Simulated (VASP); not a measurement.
Method: PBE GGA, VASP's PBE PAW potentials (set 64) (plane waves; VASP 6.6.1).

VASP ran on this input.

POSCAR:
```
Tb
1
    3.5791780000     0.0000000000     0.0000000000
   -1.7895890000     3.0996590000     0.0000000000
    0.0000000000     0.0000000000    22.6371000000
Tb
4
Direct
 -0.0029670000   0.0037210000   0.6910460000
 -0.0028240000  -0.0105750000   0.4366080000
  0.3397010000   0.6744060000   0.3091450000
  0.6660900000   0.3324480000   0.5631970000
```

**KPOINTS**
```
Automatic mesh
0
Gamma
1 1 1
0 0 0
```

### INCAR
```
LWAVE = .FALSE.
IDIPOL = 3
SIGMA = 0.1   # width (eV)
SYSTEM = Tb
MAGMOM = 4*6.0
ISIF = 2
LDIPOL = .TRUE.
LASPH = .TRUE.
LMAXMIX = 6
NELM = 100
EDIFF = 1E-6   # SCF stop (eV)
PREC = Accurate
LORBIT = 11   # lm-projected
ENCUT = 300   # plane-wave cut-off (eV)
ISMEAR = -1   # Fermi-Dirac
LREAL = .FALSE.   # projection in real space or not
GGA = PE   # PBE
ALGO = Normal   # blocked Davidson
ISPIN = 2
DIPOL = 0.5 0.5 0.5
LCHARG = .FALSE.
```

POTCAR, in this order: Tb (PBE.64 set). Program: vasp_std.

What VASP printed:

File OSZICAR:
```
...
DAV:  12    -0.125354263441E+03    0.22318E+02   -0.60645E+01   390   0.242E+01    0.227E+02
DAV:  13    -0.567278680117E+02    0.68626E+02   -0.10945E+02   365   0.285E+01    0.197E+02
DAV:  14    -0.514952631839E+02    0.52326E+01   -0.15762E+01   384   0.131E+01    0.197E+02
DAV:  15    -0.560041052435E+02   -0.45088E+01   -0.19334E+01   360   0.138E+01    0.915E+01
DAV:  16    -0.725356987843E+02   -0.16532E+02   -0.92724E+01   328   0.338E+01    0.123E+02
DAV:  17    -0.517113576045E+02    0.20824E+02   -0.10436E+02   340   0.269E+01    0.744E+01
DAV:  18    -0.433679222484E+02    0.83434E+01   -0.11446E+01   342   0.161E+01    0.606E+01
DAV:  19    -0.576309398418E+02   -0.14263E+02   -0.60375E+01   368   0.196E+01    0.959E+01
DAV:  20    -0.472804560379E+02    0.10350E+02   -0.59349E+01   294   0.480E+01    0.595E+01
DAV:  21    -0.408178982447E+02    0.64626E+01   -0.13299E+01   301   0.263E+01    0.643E+01
DAV:  22    -0.402188766523E+02    0.59902E+00   -0.48980E+00   334   0.188E+01    0.630E+01
DAV:  23    -0.400250843050E+02    0.19379E+00   -0.13122E+00   400   0.476E+00    0.620E+01
DAV:  24    -0.399705651520E+02    0.54519E-01   -0.15958E-01   432   0.136E+00    0.616E+01
DAV:  25    -0.399472919640E+02    0.23273E-01   -0.16645E-02   408   0.417E-01    0.615E+01
DAV:  26    -0.399881860846E+02   -0.40894E-01   -0.38231E-02   344   0.122E+00    0.623E+01
DAV:  27    -0.415062175910E+02   -0.15180E+01   -0.43336E+00   336   0.695E+00    0.595E+01
DAV:  28    -0.414502123050E+02    0.56005E-01   -0.29690E-01   334   0.296E+00    0.586E+01
DAV:  29    -0.433775634092E+02   -0.19274E+01   -0.56648E-01   327   0.643E+00    0.557E+01
DAV:  30    -0.483269802509E+02   -0.49494E+01   -0.38651E+00   343   0.156E+01    0.661E+01
DAV:  31    -0.452232524775E+02    0.31037E+01   -0.12797E+01   325   0.129E+01    0.485E+01
DAV:  32    -0.460336185323E+02   -0.81037E+00   -0.15622E+00   375   0.590E+00    0.449E+01
DAV:  33    -0.469923707281E+02   -0.95875E+00   -0.14498E+00   328   0.885E+00    0.418E+01
DAV:  34    -0.467505876732E+02    0.24178E+00   -0.12170E+00   301   0.521E+00    0.388E+01
DAV:  35    -0.465289280548E+02    0.22166E+00   -0.61367E-01   342   0.627E+00    0.371E+01
DAV:  36    -0.460475887885E+02    0.48134E+00   -0.13200E+00   334   0.636E+00    0.375E+01
DAV:  37    -0.460636178221E+02   -0.16029E-01   -0.20251E-01   432   0.274E+00    0.369E+01
DAV:  38    -0.459159182628E+02    0.14770E+00   -0.31957E-02   400   0.188E+00    0.358E+01
DAV:  39    -0.456275196585E+02    0.28840E+00   -0.20016E-01   360   0.375E+00    0.368E+01
DAV:  40    -0.455823100831E+02    0.45210E-01   -0.84026E-02   408   0.282E+00    0.373E+01
DAV:  41    -0.455744507666E+02    0.78593E-02   -0.16025E-01   328   0.309E+00    0.354E+01
DAV:  42    -0.456336584255E+02   -0.59208E-01   -0.24705E-02   376   0.769E-01    0.354E+01
DAV:  43    -0.456173083952E+02    0.16350E-01   -0.92315E-03   392   0.662E-01    0.348E+01
DAV:  44    -0.456268679823E+02   -0.95596E-02   -0.25316E-03   424   0.237E-01    0.347E+01
DAV:  45    -0.454321237127E+02    0.19474E+00   -0.14267E-02   336   0.152E+00    0.345E+01
DAV:  46    -0.454299218121E+02    0.22019E-02   -0.39853E-03   368   0.309E-01    0.344E+01
DAV:  47    -0.454541479272E+02   -0.24226E-01   -0.19596E-03   376   0.458E-01    0.348E+01
DAV:  48    -0.453760960342E+02    0.78052E-01   -0.23399E-03   344   0.553E-01    0.346E+01
DAV:  49    -0.452781233121E+02    0.97973E-01   -0.14484E-01   352   0.334E+00    0.352E+01
DAV:  50    -0.452605197488E+02    0.17604E-01   -0.16270E-01   352   0.255E+00    0.348E+01
DAV:  51    -0.464578055494E+02   -0.11973E+01   -0.86557E+00   344   0.232E+01    0.504E+01
DAV:  52    -0.462692479066E+02    0.18856E+00   -0.28418E+00   335   0.593E+00    0.448E+01
DAV:  53    -0.461630699305E+02    0.10618E+00   -0.10729E+00   392   0.419E+00    0.436E+01
DAV:  54    -0.459513336250E+02    0.21174E+00   -0.61155E-01   408   0.283E+00    0.453E+01
DAV:  55    -0.458546359452E+02    0.96698E-01   -0.36543E-01   352   0.236E+00    0.441E+01
DAV:  56    -0.499902657927E+02   -0.41356E+01   -0.88280E+00   352   0.142E+01    0.656E+01
DAV:  57    -0.474251758705E+02    0.25651E+01   -0.81352E-01   351   0.961E+00    0.615E+01
DAV:  58    -0.475360788394E+02   -0.11090E+00   -0.14665E-01   376   0.211E+00    0.614E+01
DAV:  59    -0.475355067111E+02    0.57213E-03   -0.33724E-02   448   0.103E+00    0.615E+01
DAV:  60    -0.475253519672E+02    0.10155E-01   -0.24087E-02   416   0.755E-01    0.616E+01
DAV:  61    -0.454735278077E+02    0.20518E+01   -0.11510E+01   318   0.142E+01    0.401E+01
DAV:  62    -0.453946904867E+02    0.78837E-01   -0.72431E+00   343   0.100E+01    0.562E+01
DAV:  63    -0.440274982913E+02    0.13672E+01   -0.33471E+00   344   0.898E+00    0.525E+01
DAV:  64    -0.438486451929E+02    0.17885E+00   -0.32596E-01   424   0.489E+00    0.512E+01
DAV:  65    -0.436720641528E+02    0.17658E+00   -0.16476E-01   400   0.244E+00    0.486E+01
DAV:  66    -0.453782046487E+02   -0.17061E+01   -0.17687E+00   336   0.158E+01    0.454E+01
DAV:  67    -0.448961254635E+02    0.48208E+00   -0.80688E-01   334   0.860E+00    0.481E+01
DAV:  68    -0.444261086653E+02    0.47002E+00   -0.10787E+00   344   0.886E+00    0.454E+01
DAV:  69    -0.447298704309E+02   -0.30376E+00   -0.56164E-01   368   0.711E+00    0.475E+01
DAV:  70    -0.441003265709E+02    0.62954E+00   -0.22452E-01   368   0.518E+00    0.466E+01
DAV:  71    -0.443173072215E+02   -0.21698E+00   -0.17634E+00   320   0.189E+01    0.440E+01
DAV:  72    -0.442364160355E+02    0.80891E-01   -0.12014E+00   336   0.982E+00    0.389E+01
DAV:  73    -0.443121718739E+02   -0.75756E-01   -0.21452E-01   383   0.499E+00    0.388E+01
DAV:  74    -0.446319500321E+02   -0.31978E+00   -0.21486E-01   391   0.506E+00    0.413E+01
DAV:  75    -0.447573726890E+02   -0.12542E+00   -0.43305E-02   432   0.134E+00    0.414E+01
DAV:  76    -0.489937000748E+02   -0.42363E+01   -0.63932E+00   351   0.162E+01    0.508E+01
DAV:  77    -0.483070700969E+02    0.68663E+00   -0.10400E+00   358   0.795E+00    0.482E+01
DAV:  78    -0.486009585092E+02   -0.29389E+00   -0.13094E-01   392   0.468E+00    0.484E+01
DAV:  79    -0.487784255676E+02   -0.17747E+00   -0.51143E-02   408   0.294E+00    0.485E+01
DAV:  80    -0.487406175670E+02    0.37808E-01   -0.37830E-02   400   0.262E+00    0.485E+01
DAV:  81    -0.500098618136E+02   -0.12692E+01   -0.13154E-01   343   0.702E+00    0.502E+01
DAV:  82    -0.495507894294E+02    0.45907E+00   -0.11882E-01   367   0.374E+00    0.500E+01
DAV:  83    -0.496466977445E+02   -0.95908E-01   -0.32830E-02   416   0.967E-01    0.500E+01
DAV:  84    -0.495879124217E+02    0.58785E-01   -0.60448E-03   408   0.588E-01    0.500E+01
DAV:  85    -0.495873400194E+02    0.57240E-03   -0.16520E-03   440   0.205E-01    0.500E+01
DAV:  86    -0.489618661383E+02    0.62547E+00   -0.60929E+00   310   0.267E+01    0.519E+01
DAV:  87    -0.493406664754E+02   -0.37880E+00   -0.92272E-01   352   0.777E+00    0.525E+01
DAV:  88    -0.491504229921E+02    0.19024E+00   -0.10695E+00   309   0.953E+00    0.492E+01
DAV:  89    -0.472572260331E+02    0.18932E+01   -0.74909E-01   360   0.503E+00    0.461E+01
DAV:  90    -0.458786304011E+02    0.13786E+01   -0.33633E-01   328   0.542E+00    0.435E+01
DAV:  91    -0.501423769392E+02   -0.42637E+01   -0.27706E+00   303   0.163E+01    0.562E+01
DAV:  92    -0.518271106865E+02   -0.16847E+01   -0.13534E+00   327   0.145E+01    0.540E+01
DAV:  93    -0.525584127441E+02   -0.73130E+00   -0.12887E+00   368   0.996E+00    0.516E+01
DAV:  94    -0.477322208225E+02    0.48262E+01   -0.39973E+00   341   0.928E+00    0.447E+01
DAV:  95    -0.495220823871E+02   -0.17899E+01   -0.91398E-01   342   0.122E+01    0.447E+01
DAV:  96    -0.497572493798E+02   -0.23517E+00   -0.43737E+00   293   0.230E+01    0.101E+02
DAV:  97    -0.423345583025E+02    0.74227E+01   -0.93494E+00   327   0.146E+01    0.398E+01
DAV:  98    -0.434155391449E+02   -0.10810E+01   -0.12361E+00   373   0.128E+01    0.391E+01
DAV:  99    -0.436251837680E+02   -0.20964E+00   -0.31849E-01   383   0.636E+00    0.386E+01
DAV: 100    -0.439155159546E+02   -0.29033E+00   -0.77978E-02   390   0.303E+00
   1 F= -.43915516E+02 E0= -.43758024E+02  d E =-.314985E+00  mag=    22.1242
```

File OUTCAR:
```
------------------------ aborting loop EDIFF was not reached (unconverged)  ----------------------------
  FORCE on cell =-STRESS in cart. coord.  units (eV):
  Direction    XX          YY          ZZ          XY          YZ          ZX
  --------------------------------------------------------------------------------------
  Total      200.5685970    185.7646869   -233.3354936    -11.9882261      4.8133277      0.3100591
  in kB     1279.5448508   1185.1020160  -1488.5841243    -76.4799339     30.7070439      1.9780491
  external PRESSURE =     325.3542475 kB  Pullay stress =       0.0000000 kB
  volume of cell :      251.14
      direct lattice vectors                 reciprocal lattice vectors
     3.579178000  0.000000000  0.000000000     0.279393760  0.161308066  0.000000000
    -1.789589000  3.099659000  0.000000000     0.000000000  0.322616133  0.000000000
     0.000000000  0.000000000 22.637100000     0.000000000  0.000000000  0.044175270
 POSITION                                       TOTAL-FORCE (eV/Angst)
 -----------------------------------------------------------------------------------
      3.56190      0.01153     15.64328        -0.001523      0.034972      0.805035
      1.79841      3.06688      9.88354        -0.007356      0.070335     -0.135479
      0.00894      2.09043      6.99815         0.030854     -0.127559     -0.086163
      1.78911      1.03048     12.74915        -0.021975      0.022252     -0.583393
 -----------------------------------------------------------------------------------
    total drift:                               -0.002230     -0.153738     -0.947290
  FREE ENERGIE OF THE ION-ELECTRON SYSTEM (eV)
  ---------------------------------------------------
  free  energy   TOTEN  =       -43.9155159546 eV

  energy  without entropy=      -43.6005311613  energy(sigma->0) =      -43.75802356

 total charge

# of ion       s       p       d       f       tot
--------------------------------------------------
    1        2.162   5.612   0.072   6.813  14.660
    2        2.168   5.672   0.202   8.555  16.597
    3        2.169   5.670   0.374   9.734  17.948
    4        2.167   5.639   0.225   7.976  16.007
--------------------------------------------------
tot          8.666  22.593   0.873  33.079  65.212

 magnetization (x)

# of ion       s       p       d       f       tot
--------------------------------------------------
    1        0.005  -0.044  -0.011   6.808   6.758
    2        0.005  -0.019   0.021   5.200   5.207
    3        0.007  -0.003   0.229   4.029   4.262
    4        0.007  -0.053   0.039   5.774   5.766
--------------------------------------------------
tot          0.023  -0.119   0.278  21.811  21.994
```
(Selected blocks of OUTCAR.)

File stdout:
```
...
DAV:  99    -0.436251837680E+02   -0.20964E+00   -0.31849E-01   383   0.636E+00    0.386E+01
DAV: 100    -0.439155159546E+02   -0.29033E+00   -0.77978E-02   390   0.303E+00

 -----------------------------------------------------------------------------
|                                                                             |
|           W    W    AA    RRRRR   N    N  II  N    N   GGGG   !!!           |
|           W    W   A  A   R    R  NN   N  II  NN   N  G    G  !!!           |
|           W    W  A    A  R    R  N N  N  II  N N  N  G       !!!           |
|           W WW W  AAAAAA  RRRRR   N  N N  II  N  N N  G  GGG   !            |
|           WW  WW  A    A  R   R   N   NN  II  N   NN  G    G                |
|           W    W  A    A  R    R  N    N  II  N    N   GGGG   !!!           |
|                                                                             |
|     The minimum charge density times volume of the cell along the axis      |
|     of the dipole correction is larger 1E-1, which could mean that your     |
|     workfunction is not accurate as there is no field free region in        |
|     your cell. Please consider either increasing the size of your cell      |
|     along the dipole correction (vacuum dimension) or perhaps               |
|     increasing the precision of your calculation.                           |
|                                                                             |
 -----------------------------------------------------------------------------

 -----------------------------------------------------------------------------
|                                                                             |
|           W    W    AA    RRRRR   N    N  II  N    N   GGGG   !!!           |
|           W    W   A  A   R    R  NN   N  II  NN   N  G    G  !!!           |
|           W    W  A    A  R    R  N N  N  II  N N  N  G       !!!           |
|           W WW W  AAAAAA  RRRRR   N  N N  II  N  N N  G  GGG   !            |
|           WW  WW  A    A  R   R   N   NN  II  N   NN  G    G                |
|           W    W  A    A  R    R  N    N  II  N    N   GGGG   !!!           |
|                                                                             |
|     The electronic self-consistency was not achieved in the given           |
|     number of steps (NELM). The forces and other quantities evaluated       |
|     might not be reliable so examine the results carefully. If you find     |
|     spurious results, we suggest increasing NELM, if you were close to      |
|     convergence or switching to a different ALGO or adjusting the           |
|     density mixing parameters otherwise.                                    |
|                                                                             |
 -----------------------------------------------------------------------------

   1 F= -.43915516E+02 E0= -.43758024E+02  d E =-.314985E+00  mag=    22.1242
```

Convergence was not reached.

The energy still jumped by whole eV late in the 100 steps, so the printed energy, forces, stress and moments are not physical results. The single k-point is also far too coarse in the plane of this small metallic cell. The cell holds a wide vacuum, so values per volume refer to the whole cell.

The cell is a sheet with vacuum, built from a generated structure.
